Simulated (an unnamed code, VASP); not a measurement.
# NiO2 (1T-NiO2, 1 layer): VASP beside the unnamed code, part 2 of 2

Aim: how closely do two programs agree when they are given the same cell, functional and k mesh? Of the first pair: The structure shown is the start of the unnamed-code relaxation below; VASP solves that cell, so the two are compared at the walk's first step.

VASP 6.6.1 and the unnamed code.

So far: The structure; the unnamed code: relaxation, PBE.

## Step 3: VASP: single point, PBE, start cell, pair 1

Level of this step: PBE, no spin polarisation; plane waves and PAW (O, Ni) (VASP).

The same cell, functional, mesh and smearing now go to VASP, with its own data sets.

Lines of VASP's logs that name or quote its potential files are left out.

INCAR reads:

```
SYSTEM = NiO2
PREC = Accurate
ENCUT = 520
EDIFF = 1E-06
NELM = 120
ISMEAR = -1
SIGMA = 0.05
LREAL = .FALSE.
ALGO = Normal
GGA = PE
NBANDS = 17
LASPH = .TRUE.
LORBIT = 11
LWAVE = .FALSE.
LCHARG = .FALSE.
ISIF = 2
LDIPOL = .TRUE.
IDIPOL = 3
DIPOL = 0.5 0.5 0.5
LVHAR = .TRUE.
GGA_COMPAT = .FALSE.
EFERMI = MIDGAP
NELMDL = -8
```

POSCAR reads:

```
NiO2
1.0
    2.5898480000      0.0000000000      0.0000000000
   -1.2949240000      2.2428740000      0.0000000000
    0.0000000000      0.0000000000     23.9898190000
O Ni
2 1
Direct
    0.6666666667      0.3333333333      0.4585278447
    0.3333333333      0.6666666667      0.5414721553
    0.0000000000      0.0000000000      0.5000000000
```

KPOINTS reads:

```
Automatic mesh
0
Gamma
12 12 1
0 0 0
```

The projector-augmented-wave data sets are O and Ni (PBE family, release 64).

The run is started by

```sh
$ mpirun -np 1 vasp_std
```

Numbers of over 12 decimals in the logs are rounded to 6 here.

Output:

```text
[banner, memory and clock lines left out]
running    1 mpi-ranks, on    1 nodes
 distrk:  each k-point on    1 cores,    1 groups
 distr:  one band on    1 cores,    1 groups

 POSCAR found type information on POSCAR O Ni
 POSCAR found :  2 types and       3 ions
 LDA part: xc-table for (Slater+PW92), standard interpolation
 POSCAR, INCAR and KPOINTS ok, starting setup
 FFT: planning ... GRIDC
 FFT: planning ... GRID_SOFT
 FFT: planning ... GRID
 WAVECAR not read
 entering main loop
       N       E                     dE             d eps       ncg     rms          rms(c)
DAV:   1     0.207149545102E+03    0.20715E+03   -0.94974E+03   646   0.108E+03
DAV:   2     0.447158757967E+01   -0.20268E+03   -0.18977E+03   847   0.270E+02
DAV:   3    -0.235200312412E+02   -0.27992E+02   -0.27356E+02   767   0.123E+02
DAV:   4    -0.242340987830E+02   -0.71407E+00   -0.71304E+00   797   0.225E+01
DAV:   5    -0.242483085339E+02   -0.14210E-01   -0.14208E-01   808   0.283E+00
DAV:   6    -0.242486648771E+02   -0.35634E-03   -0.35634E-03   878   0.416E-01
DAV:   7    -0.242486794642E+02   -0.14587E-04   -0.14587E-04   881   0.674E-02
DAV:   8    -0.242486797749E+02   -0.31078E-06   -0.31059E-06   683   0.720E-03    0.321E+01
DAV:   9    -0.271492627144E+02   -0.29006E+01   -0.64828E+01   842   0.183E+02    0.429E+01
DAV:  10    -0.174619574511E+02    0.96873E+01   -0.14571E+01   823   0.966E+01    0.125E+01
DAV:  11    -0.168138246438E+02    0.64813E+00   -0.51875E+00   950   0.581E+01    0.694E+00
DAV:  12    -0.168541190409E+02   -0.40294E-01   -0.13070E+00   961   0.290E+01    0.247E+00
DAV:  13    -0.167816646688E+02    0.72454E-01   -0.18564E-01   766   0.124E+01    0.114E+00
DAV:  14    -0.167760844510E+02    0.55802E-02   -0.23551E-02   838   0.190E+00    0.550E-01
DAV:  15    -0.167745687832E+02    0.15157E-02   -0.49757E-03   773   0.880E-01    0.185E-01
DAV:  16    -0.167745783371E+02   -0.95539E-05   -0.28670E-04   771   0.151E-01    0.713E-02
DAV:  17    -0.167745762061E+02    0.21311E-05   -0.20071E-05   860   0.613E-02    0.302E-02
DAV:  18    -0.167745821868E+02   -0.59808E-05   -0.63361E-06   692   0.465E-02    0.167E-02
DAV:  19    -0.167745982647E+02   -0.16078E-04   -0.85811E-06   683   0.931E-02    0.985E-03
DAV:  20    -0.167746073238E+02   -0.90590E-05   -0.15240E-06   751   0.132E-02    0.962E-03
DAV:  21    -0.167746166778E+02   -0.93541E-05   -0.13809E-06   576   0.247E-02    0.185E-03
DAV:  22    -0.167746189971E+02   -0.23193E-05   -0.40361E-07   696   0.619E-03    0.123E-03
DAV:  23    -0.167746214309E+02   -0.24338E-05   -0.30922E-07   624   0.587E-03    0.887E-04
DAV:  24    -0.167746223899E+02   -0.95906E-06   -0.21839E-08   626   0.174E-03
   1 F= -.16774622E+02 E0= -.16774622E+02  d E =-.744716E-08
```

Parts of OUTCAR (step 3):

```text
ion  position               nearest neighbor table
   1  0.667  0.333  0.459-   3 1.80   3 1.80   3 1.80
   2  0.333  0.667  0.541-   3 1.80   3 1.80   3 1.80
   3  0.000  0.000  0.500-   2 1.80   1 1.80   2 1.80   1 1.80   1 1.80   2 1.80

  LATTYP: Found a hexagonal cell.
 ALAT       =     2.5898480000
 C/A-ratio  =     9.2630219997

 Subroutine GETGRP returns: Found 12 space group operations
 (whereof 12 operations were pure point group operations)

The static configuration has the point symmetry D_3d.

 Found     19 irreducible k-points:

   k-points           NKPTS =     19   k-points in BZ     NKDIM =     19   number of bands    NBANDS=     17

   dimension x,y,z NGX =    20 NGY =   20 NGZ =  180
   dimension x,y,z NGXF=    40 NGYF=   40 NGZF=  360

   ENCUT  =  520.0 eV  38.22 Ry    6.18 a.u.   4.82  4.82 44.61*2*pi/ulx,y,z

   NELECT =      22.0000    total number of electrons

 k-points in reciprocal lattice and weights: Automatic mesh
   0.00000000  0.00000000  0.00000000       0.007
   0.08333333  0.00000000  0.00000000       0.042
   0.16666667  0.00000000  0.00000000       0.042
   0.25000000  0.00000000  0.00000000       0.042
   0.33333333  0.00000000  0.00000000       0.042
   0.41666667 -0.00000000  0.00000000       0.042
   0.50000000  0.00000000  0.00000000       0.021
   0.08333333  0.08333333  0.00000000       0.042
   0.16666667  0.08333333  0.00000000       0.083
[...]
0.33333333  0.25000000  0.00000000       0.083
   0.33333333  0.33333333  0.00000000       0.014

 dipolmoment           0.000000      0.000000     -0.000000 electrons x Angstroem

 average (electrostatic) potential at core
       1 -80.9707       2 -80.9707       3 -98.3035

 E-fermi :  -5.0501

 k-point     1 :       0.0000    0.0000    0.0000
  band No.  band energies     occupation
    ...
      7      -8.1917      2.00000
      8      -7.5551      2.00000
      9      -6.4957      2.00000
     10      -6.4956      2.00000
     11      -6.2148      2.00000
     12      -3.0001      0.00000
     13      -3.0001      0.00000
     14       1.8583      0.00000
     15       2.0880      0.00000
     16       2.4882      0.00000
    ...

 k-point     2 :       0.0833    0.0000    0.0000
  band No.  band energies     occupation
    ...
      7      -8.3723      2.00000
      8      -7.3506      2.00000
      9      -6.8234      2.00000
     10      -6.3703      2.00000
     11      -6.0364      2.00000
     12      -3.2815      0.00000
     13      -3.0629      0.00000
     14       2.0826      0.00000
     15       2.2877      0.00000
     16       2.7008      0.00000
    ...

 k-point     3 :       0.1667    0.0000    0.0000
  band No.  band energies     occupation
    ...
      7      -8.7135      2.00000
      8      -7.1454      2.00000
      9      -6.9628      2.00000
     10      -6.2038      2.00000
     11      -5.9516      2.00000
     12      -3.8899      0.00000
     13      -3.1928      0.00000
     14       2.7240      0.00000
     15       2.8793      0.00000
     16       3.3308      0.00000
    ...

  Total        9.1998882      9.1998869      2.8661054      0.0000000     -0.0000000      0.0000000
  in kB      105.7759683    105.7759532     32.9531260      0.0000000     -0.0000000      0.0000000
  external PRESSURE =      81.5016825 kB  Pullay stress =       0.0000000 kB

  energy-cutoff  :      520.00
  volume of cell :      139.35
      direct lattice vectors                 reciprocal lattice vectors
     2.589848000  0.000000000  0.000000000     0.386123047  0.222928261  0.000000000
    -1.294924000  2.242874000  0.000000000     0.000000000  0.445856522  0.000000000
     0.000000000  0.000000000 23.989819000     0.000000000  0.000000000  0.041684350

 POSITION                                       TOTAL-FORCE (eV/Angst)
 -----------------------------------------------------------------------------------
      1.29492      0.74762     11.00000        -0.000000      0.000000     -1.467786
     -0.00000      1.49525     12.98982         0.000000     -0.000000      1.467786
      0.00000      0.00000     11.99491        -0.000000      0.000000      0.000000
 -----------------------------------------------------------------------------------
    total drift:                               -0.000000      0.000000     -0.000000

  FREE ENERGIE OF THE ION-ELECTRON SYSTEM (eV)
  ---------------------------------------------------
  free  energy   TOTEN  =       -16.7746223899 eV

  energy  without entropy=      -16.7746223825  energy(sigma->0) =      -16.77462239

 vacuum level on the upper side and lower side of the slab         2.391         2.391

 total charge
# of ion       s       p       d       tot
------------------------------------------
    1        1.599   3.395   0.000   4.994
    2        1.599   3.395   0.000   4.994
    3        0.595   1.047   8.380  10.022
--------------------------------------------------
tot          3.793   7.838   8.380  20.011

[... 3 further parts left out ...]
```

## Step 4: Comparison

Known differences besides the potentials themselves: the data sets hold 30 valence electrons in the unnamed code (on its default PAW (the set named soft_2) files) and 22 in VASP; the cutoff is 420 eV in the unnamed code and 520 eV in VASP. Total energies have different zeros and are not compared.

Forces (eV/Å; atoms numbered as in POSCAR):

```csv
atom,"unnamed code x, y, z","VASP x, y, z"
O1,"0.000, 0.000, -1.347","0.000, 0.000, -1.468"
O2,"0.000, 0.000, 1.347","0.000, 0.000, 1.468"
Ni3,"0.000, 0.000, 0.000","0.000, 0.000, 0.000"
```

The forces differ by 57 meV/Å r.m.s., which is 8.2 % of the r.m.s. force of 0.692 eV/Å (both taken over all components). Where the cell holds vacuum, a pressure given here is an average over it and none of the material.

## Step 5: Other set-ups

Further runs change the set-up of one program: the unnamed code's method, potentials or start, or VASP's data sets, cutoff or form of LDA. The table gives that difference for each run.

| run | r.m.s. force difference (meV/Å) |
| --- | --- |
| as above | 57 |
| VASP with the data sets O and Ni_sv_GW | 41 |

## Step 6: unnamed code: relaxation, PBE

This run makes the geometry at which the two programs are then compared.

The structure compared here is the end of the unnamed-code relaxation.

This is the run of step 2 again, met here at its other cell.

## Step 7: VASP: single point, PBE, cell relaxed in part, pair 2

The same cell, functional, mesh and smearing now go to VASP, with its own data sets.

Edit INCAR of step 3 so:

```diff
@@ -2,3 +2,3 @@
 PREC = Accurate
-ENCUT = 520
+ENCUT = 600
 EDIFF = 1E-06
```

POSCAR reads:

```
NiO2
1.0
    2.8204093573      0.0000000000      0.0000000000
   -1.4102046787      2.4425461525      0.0000000000
    0.0000000000      0.0000000000     23.9898192001
O Ni
2 1
Direct
    0.6666666667      0.3333333333      0.4607255278
    0.3333333333      0.6666666667      0.5392744722
    0.0000000000      0.0000000000      0.5000000000
```

KPOINTS is that of step 3.

The run is started by

```sh
$ mpirun -np 1 vasp_std
```

Output:

```text
[... set-up lines as in an earlier step ...]
 entering main loop
       N       E                     dE             d eps       ncg     rms          rms(c)
DAV:   1     0.205819079689E+03    0.20582E+03   -0.96586E+03   646   0.117E+03
DAV:   2     0.712310729743E+01   -0.19870E+03   -0.18614E+03   890   0.264E+02
DAV:   3    -0.246259146394E+02   -0.31749E+02   -0.31151E+02   728   0.125E+02
DAV:   4    -0.254246761948E+02   -0.79876E+00   -0.79765E+00   820   0.250E+01
[...]
DAV:  19    -0.174750329657E+02    0.23817E-04   -0.63866E-05  1018   0.952E-02    0.296E-02
DAV:  20    -0.174750370448E+02   -0.40791E-05   -0.59160E-06   739   0.274E-02    0.239E-02
DAV:  21    -0.174750379736E+02   -0.92883E-06   -0.86023E-06   845   0.695E-02
   1 F= -.17475038E+02 E0= -.17475038E+02  d E =-.699232E-06
```

From OUTCAR (step 7):

```text
  Total        0.1245778      0.1245778      0.0428036     -0.0000000     -0.0000000      0.0000000
  in kB        1.2077283      1.2077283      0.4149630     -0.0000000     -0.0000000      0.0000000
  external PRESSURE =       0.9434732 kB  Pullay stress =       0.0000000 kB

 POSITION                                       TOTAL-FORCE (eV/Angst)
 -----------------------------------------------------------------------------------
      1.41020      0.81418     11.05272        -0.000000      0.000000     -0.062655
     -0.00000      1.62836     12.93710         0.000000      0.000000      0.062655
      0.00000      0.00000     11.99491        -0.000000      0.000000      0.000000
 -----------------------------------------------------------------------------------
    total drift:                               -0.000000     -0.000000      0.000000

  FREE ENERGIE OF THE ION-ELECTRON SYSTEM (eV)
  ---------------------------------------------------
  free  energy   TOTEN  =       -17.4750379736 eV

  energy  without entropy=      -17.4750372744  energy(sigma->0) =      -17.47503762

[... 1 part as in an earlier step ...]

[... 2 further parts left out ...]
[key lines of the parts left out:]
E-fermi :  -5.5003
```

## Step 8: Differences

What differs besides the data sets and the points named for the pairs above, as far as they apply: the data sets hold 30 valence electrons in the unnamed code (on its default PAW (the set named soft_2) files) and 22 in VASP; the cutoff is 420 eV in the unnamed code and 600 eV in VASP; the unnamed code's pressure holds a Pulay correction, VASP's none. Total energies have different zeros and are not compared.

Compared:

```
              quantity  unnamed  VASP  difference
        pressure (GPa)    0.01   0.09       -0.09
gap on the k mesh (eV)   1.302  1.283      +0.019
```

Forces (eV/Å; atoms numbered as in POSCAR):

| atom | unnamed code x, y, z | VASP x, y, z |
| --- | --- | --- |
| O1 | 0.000, 0.000, -0.002 | 0.000, 0.000, -0.063 |
| O2 | 0.000, 0.000, 0.002 | 0.000, 0.000, 0.063 |
| Ni3 | 0.000, 0.000, 0.000 | 0.000, 0.000, 0.000 |

The forces differ by 29 meV/Å r.m.s., where the r.m.s. force is 0.001 eV/Å in the unnamed code and 0.030 eV/Å in VASP: the atoms lie near their places of rest in the unnamed code, so a percentage would say little (all taken over all components). A gap on the mesh is an upper bound, since the band edges may lie between its points. VASP's last cycles still show a density residual of 2e-03, so its state may not be settled. Where the cell holds vacuum, a pressure given here is an average over it and none of the material.

## Step 9: Outcome

```
r.m.s. force difference (single point, PBE, start cell, pair 1)           : 8.2 % of the r.m.s. force
r.m.s. force difference (single point, PBE, cell relaxed in part, pair 2) : 29 meV/Å
```

In words: The r.m.s. force difference is 8.2 % of the r.m.s. force (single point, PBE, start cell, pair 1), beyond the 3 % picked in this series as the mark of a large difference. The data sets hold unlike numbers of valence electrons (30 in the unnamed code and 22 in VASP), so part of the differences may come from the potentials. Single point, PBE, start cell, pair 1, VASP with the data sets O and Ni_sv_GW: r.m.s. force difference goes from 57 to 41 meV/Å. What causes the difference of the single point, PBE, cell relaxed in part, pair 2 pair stays open here. Such differences can come from data sets, numerical settings and the points named under the comparisons, not from the functional's error against experiment.

[Lines on the potential files, build, host, timing and source positions are cut from VASP's logs without a mark.]

[Logs are printed without paths, hosts, clocks, repeated set-up lines and the standing remarks that a program may print on its own settings, such as how far it seeks lower states.]

[Hosts, paths, dates, database ids (printed as entryN), source tags and the programs' standing remarks are cut or masked in the printed files.]

[VASP runs that did not converge can be left out without a line of their own.]
